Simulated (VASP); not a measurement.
Given:

```xyz
2
Lattice="0.0000 2.2605 2.2605 2.2605 0.0000 2.2605 2.2605 2.2605 0.0000" Properties=species:S:1:pos:R:3 pbc="T T T"
B      0.0000     0.0000     0.0000
P      1.1303     1.1303     1.1303
```

Method: PBEsol GGA, VASP's PBE PAW potentials (set 64) (plane waves; VASP). Numerical set-up: 600 eV cut-off, 10×10×10 Γ-centred mesh, Gaussian smearing of 0.050 eV, potentials B P.

Each row applies one change to this cell, which was relaxed at other settings and keeps the small stress of the first row; at a fixed cut-off the stress holds a Pulay part, so it need not integrate to ΔE exactly. Stress is in GPa, positive when the cell is compressed; gaps are those on the k-mesh, and 0.00 means metallic.

```tsv
change	ΔE (meV/atom)	σxx	σyy	σzz	largest shear component, with its sign (GPa)	gap (eV)
none	0.0	0.00	0.00	0.00	0.00	1.12
uniaxial strain of +1.0 % along y	1.2	-0.77	-3.42	-0.77	0.00	1.05
isotropic strain of -1.0 %	5.8	5.40	5.40	5.40	0.00	1.08
biaxial strain of -2.0 % in the xy plane	13.0	9.26	9.26	3.58	0.00	0.91
biaxial strain of -1.0 % in the yz plane	3.2	1.70	4.45	4.45	0.00	1.01
isotropic strain of +3.0 %	45.2	-12.67	-12.67	-12.67	0.00	1.23
```

Failed runs are left out, and for metals the shear rows, which the mesh's noise covers.

The compound is BP in the zinc blende structure.
